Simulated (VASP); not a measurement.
VASP ran on this input.

**INCAR**
```
SYSTEM = MgSe
PREC = Accurate
ENCUT = 400
EDIFF = 1E-6
NELM = 100
ALGO = Normal
LREAL = .FALSE.
LASPH = .TRUE.
ISMEAR = 0
SIGMA = 0.05
GGA = PE
LMAXMIX = 4
LWAVE = .FALSE.
LCHARG = .FALSE.
ISIF = 2
```

### POSCAR
```
MgSe
1
    0.0000000000     2.7846000000     2.7846000000
    2.7846000000     0.0000000000     2.7846000000
    2.7846000000     2.7846000000     0.0000000000
Mg Se
1 1
Cartesian
  0.0000000000   0.0000000000   0.0000000000
  0.5000000000   0.5000000000   0.5000000000
```

KPOINTS:
```
Automatic mesh
0
Gamma
6 6 6
0 0 0
```

POTCAR, in this order: Mg Se (PBE.64 set). Program: vasp_std.

The resulting files:

### standard output
```
 POSCAR found type information on POSCAR MgSe
 POSCAR found :  2 types and       2 ions
 Reading from existing POTCAR
 Reading from existing POTCAR
 LDA part: xc-table for (Slater+PW92), standard interpolation

 -----------------------------------------------------------------------------
|                                                                             |
|           W    W    AA    RRRRR   N    N  II  N    N   GGGG   !!!           |
|           W    W   A  A   R    R  NN   N  II  NN   N  G    G  !!!           |
|           W    W  A    A  R    R  N N  N  II  N N  N  G       !!!           |
|           W WW W  AAAAAA  RRRRR   N  N N  II  N  N N  G  GGG   !            |
|           WW  WW  A    A  R   R   N   NN  II  N   NN  G    G                |
|           W    W  A    A  R    R  N    N  II  N    N   GGGG   !!!           |
|                                                                             |
|     The distance between some ions is very small. Please check the          |
|     nearest-neighbor list in the OUTCAR file.                               |
|     I HOPE YOU KNOW WHAT YOU ARE DOING!                                     |
|                                                                             |
 -----------------------------------------------------------------------------

 POSCAR, INCAR and KPOINTS ok, starting setup
 WAVECAR not read
 entering main loop
       N       E                     dE             d eps       ncg     rms          rms(c)
DAV:   1     0.102797294585E+03    0.10280E+03   -0.31375E+03   536   0.631E+02
DAV:   2     0.756512324697E+02   -0.27146E+02   -0.26276E+02   728   0.100E+02
DAV:   3     0.745817095273E+02   -0.10695E+01   -0.10695E+01   664   0.256E+01
DAV:   4     0.745724127481E+02   -0.92968E-02   -0.92968E-02   848   0.263E+00
DAV:   5     0.745723972391E+02   -0.15509E-04   -0.15509E-04   728   0.102E-01    0.317E+01
DAV:   6     0.761619240101E+02    0.15895E+01   -0.84350E-01   584   0.491E+00    0.202E+01
DAV:   7     0.768939000983E+02    0.73198E+00   -0.98348E-01   728   0.581E+00    0.132E+00
DAV:   8     0.769132461743E+02    0.19346E-01   -0.10600E-01   576   0.180E+00    0.536E-01
DAV:   9     0.769128221990E+02   -0.42398E-03   -0.42179E-03   856   0.484E-01    0.199E-01
DAV:  10     0.769127797604E+02   -0.42439E-04   -0.77136E-05   736   0.606E-02    0.334E-02
DAV:  11     0.769127932671E+02    0.13507E-04   -0.26787E-05   688   0.349E-02    0.332E-02
DAV:  12     0.769127914197E+02   -0.18475E-05   -0.58375E-06   704   0.171E-02    0.488E-03
DAV:  13     0.769127919766E+02    0.55693E-06   -0.10106E-06   592   0.702E-03
   1 F= 0.76912792E+02 E0= 0.76912792E+02  d E =-.124845E-10
```

### OUTCAR
```
------------------------ aborting loop because EDIFF is reached ----------------------------------------
  FORCE on cell =-STRESS in cart. coord.  units (eV):
  Direction    XX          YY          ZZ          XY          YZ          ZX
  --------------------------------------------------------------------------------------
  Total       60.9583602     60.9583602     60.9583602     60.3412659     60.3412659     60.3412659
  in kB     2261.6500492   2261.6500492   2261.6500492   2238.7548904   2238.7548904   2238.7548904
  external PRESSURE =    2261.6500492 kB  Pullay stress =       0.0000000 kB
  volume of cell :       43.18
      direct lattice vectors                 reciprocal lattice vectors
     0.000000000  2.784600000  2.784600000    -0.179559003  0.179559003  0.179559003
     2.784600000  0.000000000  2.784600000     0.179559003 -0.179559003  0.179559003
     2.784600000  2.784600000  0.000000000     0.179559003  0.179559003 -0.179559003
 POSITION                                       TOTAL-FORCE (eV/Angst)
 -----------------------------------------------------------------------------------
      0.00000      0.00000      0.00000      -119.977493   -119.977493   -119.977493
      0.50000      0.50000      0.50000       119.977493    119.977493    119.977493
 -----------------------------------------------------------------------------------
    total drift:                                0.000346      0.000346      0.000346
  FREE ENERGIE OF THE ION-ELECTRON SYSTEM (eV)
  ---------------------------------------------------
  free  energy   TOTEN  =        76.9127919766 eV

  energy  without entropy=       76.9127919766  energy(sigma->0) =       76.91279198
```
(Selected blocks of OUTCAR.)

### Question
Read input and log: which fault does this run have?
A. fractional coordinates stand under the word Cartesian
B. LDAUL, LDAUU and LDAUJ hold more entries than there are species
C. the lattice vectors carry noise near SYMPREC
D. POTIM is too large for the ionic optimiser

### Answer
A, fractional coordinates stand under the word Cartesian. The run ends without an error. Against the sound run, the energy per atom (σ→0) increases by 42.195 eV/atom; the pressure goes up by 228.15 GPa; the largest force increases by 207.807 eV/Å; the band gap falls by 0.83 eV.

To mend it, correct POSCAR.
POSCAR:
```
MgSe
1
    0.0000000000     2.7846000000     2.7846000000
    2.7846000000     0.0000000000     2.7846000000
    2.7846000000     2.7846000000     0.0000000000
Mg Se
1 1
Direct
  0.0000000000   0.0000000000   0.0000000000
  0.5000000000   0.5000000000   0.5000000000
```
The mended run (PBE GGA, plane waves, VASP's PBE PAW potentials (set 64)) converges, and its OSZICAR ends with
```
   1 F= -.74763575E+01 E0= -.74763575E+01  d E =-.943625E-11
```

The compound is MgSe in the rock salt structure. The cell was not relaxed at this level, atoms are displaced from their ideal sites.
